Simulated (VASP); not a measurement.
# Si (Fd-3m) in VASP: single point with PBE

Aim: the single point of Si with PBE.

Program: VASP 6.6.1. These are calculated values, not measurements. Logs are shortened: lines on timing, memory, paths and dates and some standing lists are left out, and cuts for length are marked.

### 1 The cell of the first run

Symmetry: Fd-3m, No. 227, cubic system. The conventional cell has a = 5.470 Å, b = 5.470 Å, c = 5.470 Å, α = 90.00°, β = 90.00°, γ = 90.00°. Within 3.1 Å of Si (site symmetry -43m) lie 4 Si at 2.37 Å.

### 2 Single point, PBE

INCAR reads:

```
SYSTEM = Si
ALGO = Normal
EDIFF = 1E-6
ENCUT = 500
GGA = PE
GGA_COMPAT = .False.
ISIF = 2
ISMEAR = 0
LASPH = .True.
LCHARG = .False.
LREAL = .False.
LWAVE = .False.
NBANDS = 16
NELM = 120
PREC = Accurate
SIGMA = 0.02
```

KPOINTS reads:

```
k-points
0
Gamma
  8 8 6
  0 0 0
```

POSCAR reads:

```
Si
1.0
    3.8676348181      0.0000000000      0.0000000000
    0.0000000000      3.8676348181      0.0000000000
    0.0000000000      0.0000000000      5.4696615993
Si
4
Direct
    0.0000000000      0.0000000000      0.0000000000
    0.0000000000      0.5000000000      0.2500000000
    0.5000000000      0.5000000000      0.5000000000
    0.5000000000      1.0000000000      0.7500000000
```

Potentials or basis: VASP PAW PBE potentials, release 64 (Si).

The run is started by

```
> cat potpaw_PBE.64/Si/POTCAR > POTCAR
> mpirun -np 1 vasp_std > vasp.out
```

OUTCAR:

```text
SYSTEM = Si
   EDIFF = 1E-6
   ENCUT = 500
   GGA = PE
   ISIF = 2
   ISMEAR = 0
   LASPH = .True.
   LREAL = .False.
   NELM = 120
   PREC = Accurate

 ion  position               nearest neighbor table
   1  0.000  0.000  0.000-   2 2.37   4 2.37   2 2.37   4 2.37
   2  0.000  0.500  0.250-   1 2.37   3 2.37   1 2.37   3 2.37
   3  0.500  0.500  0.500-   2 2.37   4 2.37   4 2.37   2 2.37
   4  0.500  0.000  0.750-   1 2.37   3 2.37   3 2.37   1 2.37

  LATTYP: Found a simple tetragonal cell.
 ALAT       =     3.8676348181
 C/A-ratio  =     1.4142135586

  Lattice vectors:

 A1 = (   3.8676348181,   0.0000000000,   0.0000000000)
 A2 = (   0.0000000000,   3.8676348181,   0.0000000000)
 A3 = (   0.0000000000,   0.0000000000,   5.4696615993)

Analysis of symmetry for initial positions (statically):
=====================================================================
 Subroutine PRICEL returns following result:

  LATTYP: Found a face centered cubic cell.
 ALAT       =     5.4696616067

  Lattice vectors:

 A1 = (  -1.9338174090,  -1.9338174090,  -2.7348307997)
 A2 = (   1.9338174091,  -1.9338174091,  -2.7348307996)
 A3 = (   0.0000000000,  -3.8676348181,   0.0000000000)

   2 primitive cells build up your supercell.

 Routine SETGRP: Setting up the symmetry group for a
 simple tetragonal supercell.

 Subroutine GETGRP returns: Found 16 space group operations
 (whereof  8 operations were pure point group operations)
 out of a pool of 16 trial point group operations.

The static configuration has the point symmetry D_2d.
 The point group associated with its full space group is D_4h.

Analysis of symmetry for dynamics (positions and initial velocities):
=====================================================================
 Subroutine PRICEL returns following result:

  LATTYP: Found a face centered cubic cell.
 ALAT       =     5.4696616067

  Lattice vectors:

 A1 = (  -1.9338174090,  -1.9338174090,  -2.7348307997)
 A2 = (   1.9338174091,  -1.9338174091,  -2.7348307996)
 A3 = (   0.0000000000,  -3.8676348181,   0.0000000000)

   2 primitive cells build up your supercell.

 Routine SETGRP: Setting up the symmetry group for a
 simple tetragonal supercell.

 Subroutine GETGRP returns: Found 16 space group operations
 (whereof  8 operations were pure point group operations)
 out of a pool of 16 trial point group operations.

The dynamic configuration has the point symmetry D_2d.
 The point group associated with its full space group is D_4h.

 Subroutine INISYM returns: Found 16 space group operations
 (whereof  8 operations are pure point group operations),
 and found     2 'primitive' translations

----------------------------------------------------------------------------------------

                                     Primitive cell

  volume of cell :      40.9092

  direct lattice vectors                    reciprocal lattice vectors
    -1.933817409 -1.933817409 -2.734830800    -0.258555951  0.000000000 -0.182826667
     1.933817409 -1.933817409 -2.734830800     0.258555951  0.000000000 -0.182826667
     0.000000000 -3.867634818  0.000000000    -0.000000000 -0.258555951  0.182826667

  length of vectors
     3.867634813  3.867634813  3.867634818     0.316665076  0.316665076  0.316665076

  position of ions in fractional coordinates (direct lattice)
     0.000000000  0.000000000  0.000000000
     0.750000000  0.750000000  0.750000000

  ion indices of the primitive-cell ions
   primitive index   ion index
                 1           1
                 2           2

----------------------------------------------------------------------------------------

 KPOINTS: k-points

Automatic generation of k-mesh.
 Grid dimensions read from file:
 generate k-points for:    8    8    6

 Generating k-lattice:

  Cartesian coordinates                     Fractional coordinates (reciprocal lattice)
     0.032319494  0.000000000  0.000000000     0.125000000  0.000000000  0.000000000
     0.000000000  0.032319494  0.000000000     0.000000000  0.125000000  0.000000000
     0.000000000  0.000000000  0.030471111     0.000000000  0.000000000  0.166666667

  Length of vectors
     0.032319494  0.032319494  0.030471111

  Shift w.r.t. Gamma in fractional coordinates (k-lattice)
     0.000000000  0.000000000  0.000000000

 Subroutine IBZKPT returns following result:
 ===========================================

 Found     60 irreducible k-points:

 Following reciprocal coordinates:
            Coordinates               Weight
  0.000000  0.000000  0.000000      1.000000
  0.125000  0.000000  0.000000      4.000000
  0.250000  0.000000  0.000000      4.000000
  0.375000  0.000000  0.000000      4.000000
  0.500000  0.000000  0.000000      2.000000
  0.125000  0.125000  0.000000      4.000000
[... 16 lines left out ...]
  0.375000  0.125000  0.166667     16.000000
  0.500000  0.125000  0.166667      8.000000
 [... further k-points ...]
   k-points           NKPTS =     60   k-points in BZ     NKDIM =     60   number of bands    NBANDS=     16
   number of dos      NEDOS =    301   number of ions     NIONS =      4
   total plane-waves  NPLWV =  31360
   dimension x,y,z NGX =    28 NGY =   28 NGZ =   40
   dimension x,y,z NGXF=    56 NGYF=   56 NGZF=   80
   ions per type =               4
   NGX,Y,Z   is equivalent  to a cutoff of  12.04, 12.04, 12.16 a.u.
   NGXF,Y,Z  is equivalent  to a cutoff of  24.07, 24.07, 24.32 a.u.
 SYSTEM =  Si
   PREC   = accura    normal or accurate (medium, high low for compatibility)
   ISTART =      0    job   : 0-new  1-cont  2-samecut
   ICHARG =      2    charge: 1-file 2-atom 10-const
   ISPIN  =      1    spin polarized calculation?
   LNONCOLLINEAR =      F non collinear calculations
   LSORBIT =      F    spin-orbit coupling
   LASPH  =      T    aspherical Exc in radial PAW
   ENCUT  =  500.0 eV  36.75 Ry    6.06 a.u.   7.05  7.05  9.97*2*pi/ulx,y,z
   NELM   =    120;   NELMIN=  2; NELMDL= -5     # of ELM steps
   EDIFF  = 0.1E-05   stopping-criterion for ELM
   LREAL  =      F    real-space projection
   EDIFFG = 0.1E-04   stopping-criterion for IOM
   NSW    =      0    number of steps for IOM
   IBRION =     -1    ionic relax: 0-MD 1-quasi-New 2-CG
   NFREE  =      0    steps in history (QN), initial steepest desc. (CG)
   ISIF   =      2    stress and relaxation
   ISYM   =      2    0-nonsym 1-usesym 2-fastsym
   POTIM  = 0.5000    time-step for ionic-motion
   TEBEG  =    0.0;   TEEND  =   0.0 temperature during run
   PSTRESS=    0.0 pullay stress
   NELECT =      16.0000    total number of electrons
   NUPDOWN=      -1.0000    fix difference up-down
   EMIN   =  10.00;   EMAX   =-10.00  energy-range for DOS
   EFERMI =   0.00;   METHOD = LEGACY
   ISMEAR =     0;   SIGMA  =   0.02  broadening in eV -4-tet -1-fermi 0-gaus
   EFERMI_NEDOS =   21; number of points for ismear=-14 and -15
   IALGO  =     38    algorithm
   IMIX   =      4    mixing-type and parameters
     AMIX     =   0.40;   BMIX     =  1.00
     AMIX_MAG =   1.60;   BMIX_MAG =  1.00
  volume/ion in A,a.u.               =      20.45       138.03
  Fermi-wavevector in a.u.,A,eV,Ry     =   0.950235  1.795684 12.285334  0.902947
  Thomas-Fermi vector in A             =   2.078593
   LORBIT       =      0    0 simple, 1 ext, 2 COOP (PROOUT), +10 PAW based schemes
   GGA     = PE    functional components
   LHFCALC =     F    Hartree Fock is set to
   AEXX    =    0.0000 exact exchange contribution
   IVDW    =     0    specifies the selected vdW correction
   LEPSILON=     F    determine dielectric tensor
   LRPA    =     F    only Hartree local field effects (RPA)
 non-spin polarized calculation
 Gauss-broadening in eV      SIGMA  =   0.02
  energy-cutoff  :      500.00
  volume of cell :       81.82
 maximum number of plane-waves:      2112
   NGX = 15   NGY = 15   NGZ = 19

 number of electron      15.9999996 magnetization

 Free energy of the ion-electron system (eV)
  ---------------------------------------------------
  ext. energy  EPLUGINS =         0.00000000
  ---------------------------------------------------
  free energy    TOTEN  =       -21.69721492 eV

  energy without entropy =      -21.69721492  energy(sigma->0) =      -21.69721492

 E-fermi :   5.7180     XC(G=0):  -9.3254

 val. band max:        5.6111376338   @ k =   0.0000   0.0000   0.0000
 cond. band min:       6.2219935526   @ k =   0.0000   0.0000   0.1667
 fundamental gap:      0.6108559189
 Fermi energy:         5.7180005679

 k-point     1 :       0.0000    0.0000    0.0000
  band No.  band energies     occupation
      1      -6.2001      2.00000
      2      -2.1335      2.00000
      3      -2.1335      2.00000
      4       2.8184      2.00000
      5       2.8184      2.00000
      6       5.6111      2.00000
[... 8 lines left out ...]
     15      13.3201      0.00000
     16      13.3237      0.00000

 k-point     2 :       0.1250    0.0000    0.0000
  band No.  band energies     occupation
      1      -6.0662      2.00000
      2      -2.2051      2.00000
      3      -1.9876      2.00000
      4       2.1637      2.00000
      5       2.9254      2.00000
      6       4.5616      2.00000
[... 8 lines left out ...]
     15      12.7302      0.00000
     16      13.1908      0.00000

 k-point     3 :       0.2500    0.0000    0.0000
  band No.  band energies     occupation
      1      -5.6698      2.00000
      2      -2.5483      2.00000
      3      -1.5513      2.00000
      4       1.4130      2.00000
      5       2.9369      2.00000
      6       3.2367      2.00000
[... 8 lines left out ...]
     15      11.9674      0.00000
     16      12.9899      0.00000

 k-point     4 :       0.3750    0.0000    0.0000
  band No.  band energies     occupation
      1      -5.0307      2.00000
      2      -3.2862      2.00000
      3      -0.8286      2.00000
      4       1.3708      2.00000
      5       1.4384      2.00000
      6       2.8892      2.00000
[... 8 lines left out ...]
     15      11.7192      0.00000
     16      11.7808      0.00000

 k-point     5 :       0.5000    0.0000    0.0000
  band No.  band energies     occupation
      1      -4.1970      2.00000
      2      -4.1970      2.00000
      3       0.1728      2.00000
      4       0.1728      2.00000
      5       1.9440      2.00000
      6       1.9440      2.00000
[... 8 lines left out ...]
     15      11.6500      0.00000
     16      11.6500      0.00000

 k-point     6 :       0.1250    0.1250    0.0000
  band No.  band energies     occupation
      1      -5.9322      2.00000
      2      -2.0598      2.00000
      3      -2.0598      2.00000
      4       2.2738      2.00000
      5       2.2738      2.00000
      6       4.2585      2.00000
[... 8 lines left out ...]
     15      12.0949      0.00000
     16      13.3611      0.00000
[... 267 lines left out ...]
 k-point    21 :       0.1250    0.1250    0.1667
  band No.  band energies     occupation
      1      -5.8153      2.00000
      2      -3.1564      2.00000
      3      -0.8960      2.00000
      4       2.2375      2.00000
      5       2.6201      2.00000
      6       3.4639      2.00000
[... 8 lines left out ...]
     15      11.9450      0.00000
     16      12.1729      0.00000

 k-point    22 :       0.2500    0.1250    0.1667
  band No.  band energies     occupation
      1      -5.4233      2.00000
      2      -3.0079      2.00000
      3      -1.0845      2.00000
      4       1.7315      2.00000
      5       2.1830      2.00000
      6       2.8213      2.00000
[... 8 lines left out ...]
     15      10.5348      0.00000
     16      13.0554      0.00000

 k-point    23 :       0.3750    0.1250    0.1667
  band No.  band energies     occupation
      1      -4.7962      2.00000
      2      -3.2511      2.00000
      3      -1.0439      2.00000
      4       0.8031      2.00000
      5       1.8741      2.00000
      6       3.2688      2.00000
[... 8 lines left out ...]
     15      11.9460      0.00000
     16      12.2460      0.00000

 k-point    24 :       0.5000    0.1250    0.1667
  band No.  band energies     occupation
      1      -4.0018      2.00000
      2      -4.0018      2.00000
      3      -0.3325      2.00000
      4      -0.3325      2.00000
      5       2.5441      2.00000
      6       2.5441      2.00000
[... 8 lines left out ...]
     15      11.1847      0.00000
     16      11.1847      0.00000

 [... further k-points ...]

------------------------ aborting loop because EDIFF is reached ----------------------------------------

  FORCE on cell =-STRESS in cart. coord.  units (eV):
  Direction    XX          YY          ZZ          XY          YZ          ZX
  --------------------------------------------------------------------------------------
  -------------------------------------------------------------------------------------
  Total       -0.0150124     -0.0150124     -0.0411252      0.0000000      0.0000000      0.0000000
  in kB       -0.2939742     -0.2939742     -0.8053179      0.0000000      0.0000000      0.0000000
  external PRESSURE =      -0.4644221 kB  Pullay stress =       0.0000000 kB

 VOLUME and BASIS-vectors are now :
 -----------------------------------------------------------------------------
  energy-cutoff  :      500.00
  volume of cell :       81.82
      direct lattice vectors                 reciprocal lattice vectors
     3.867634818  0.000000000  0.000000000     0.258555951  0.000000000  0.000000000
     0.000000000  3.867634818  0.000000000     0.000000000  0.258555951  0.000000000
     0.000000000  0.000000000  5.469661599     0.000000000  0.000000000  0.182826667

 POSITION                                       TOTAL-FORCE (eV/Angst)
 -----------------------------------------------------------------------------------
      0.00000      0.00000      0.00000        -0.000000     -0.000000      0.000000
      0.00000      1.93382      1.36742         0.000000      0.000000      0.000000
      1.93382      1.93382      2.73483        -0.000000     -0.000000      0.000000
      1.93382      0.00000      4.10225         0.000000      0.000000     -0.000000
 -----------------------------------------------------------------------------------
    total drift:                               -0.000000      0.000000      0.000000

  FREE ENERGIE OF THE ION-ELECTRON SYSTEM (eV)
  ---------------------------------------------------
  free  energy   TOTEN  =       -21.6972149200 eV

  energy  without entropy=      -21.6972149200  energy(sigma->0) =      -21.69721492
```

Wall time 30 s (1 thread of Intel Xeon 8481C, shared host); peak memory 0.2 GiB.

What came out:

```
Free energy            : -21.6972 eV
Pressure               : 0.0 GPa
Band gap on the k mesh : 0.61 eV
```

Levels at points of the mesh, in eV from the valence-band top:
```csv
k point,band 4,band 5,band 6,band 7,band 8,band 9,band 10,band 11,band 12,band 13
"(0.00, 0.00, 0.00)",-2.79,-2.79,0.00,0.00,0.00,0.75,0.75,2.56,2.56,2.56
"(0.50, 0.00, 0.00)",-5.44,-3.67,-3.67,-1.30,-1.30,2.44,2.44,4.75,4.75,5.08
"(0.50, 0.50, 0.00)",-7.74,-2.79,-2.79,-2.79,-2.79,0.75,0.75,0.75,0.75,9.93
"(0.00, 0.00, 0.50)",-3.52,-1.85,-1.85,-1.85,-1.85,1.15,1.15,3.14,3.14,5.69
"(0.50, 0.00, 0.50)",-6.87,-1.18,-1.18,-1.18,-1.18,1.46,1.46,3.35,3.35,3.35
"(0.50, 0.50, 0.50)",-7.59,-3.76,-3.76,-3.76,-3.76,4.27,4.27,4.27,4.27,4.93
```

A k mesh can miss the band edges.
